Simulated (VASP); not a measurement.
**VASP inputs for CdPbO3 (cubic perovskite)**

INCAR

```
SIGMA = 0.02
NELM = 120
IBRION = -1
ISMEAR = -1
ISIF = 2
NSW = 0
PREC = Accurate
LCHARG = .FALSE.
GGA = CA
NBANDS = 30
LWAVE = .FALSE.
EDIFF = 1E-7
ENCUT = 520
LREAL = .FALSE.
LASPH = .TRUE.
```

KPOINTS

```
KPOINTS created by Atomic Simulation Environment
0
Gamma
6 6 6
0 0 0
```

KPOINTS_OPT

```
special points
4
Reciprocal
0.0000000000 0.0000000000 0.0000000000 1
0.0000000000 0.5000000000 0.0000000000 1
0.5000000000 0.5000000000 0.0000000000 1
0.5000000000 0.5000000000 0.5000000000 1
```

POSCAR

```
Cd Pb O
 1.0000000000000000
     4.1717965057622699    0.0000000000000000    0.0000000000000000
     0.0000000000000000    4.1717965057622699    0.0000000000000000
     0.0000000000000000    0.0000000000000000    4.1717965057622699
 Cd  Pb  O
   1   1   3
Cartesian
  0.0000000000000000 -0.0000000000000000 -0.0000000000000000
  2.0858982528811350  2.0858982528811350  2.0858982528811350
  2.0858982528811350  2.0858982528811350  0.0000000000000000
  2.0858982528811350  0.0000000000000000  2.0858982528811350
  0.0000000000000000  2.0858982528811350  2.0858982528811350
```

VASP ran with the recommended LDA PAW datasets (44 valence electrons in the cell).

Task: Estimate the main results of this run.

Result: gap between bands v and c -1.15 eV (bands overlap: a metal); least direct gap 0.00 eV; pressure -3.3 GPa.

Band v is the last that the valence electrons fill when counted band by band, and c is the next. Levels in eV from the top of v:

| point | v−1 | v | c | c+1 |
| --- | --- | --- | --- | --- |
| Γ | -1.15 | -1.15 | -1.15 | -0.44 |
| X | -1.05 | -1.05 | 2.25 | 3.68 |
| M | -0.18 | -0.01 | 2.36 | 5.83 |
| R | 0.00 | 0.00 | 0.22 | 7.20 |

Run time: the LDA single point behind this (5 atoms in its input) took 34 s of wall time on one MPI rank of Intel Xeon Platinum 8488C. The command was `mpirun -np 1 vasp_std`. The host was shared with other jobs, which can slow a run.
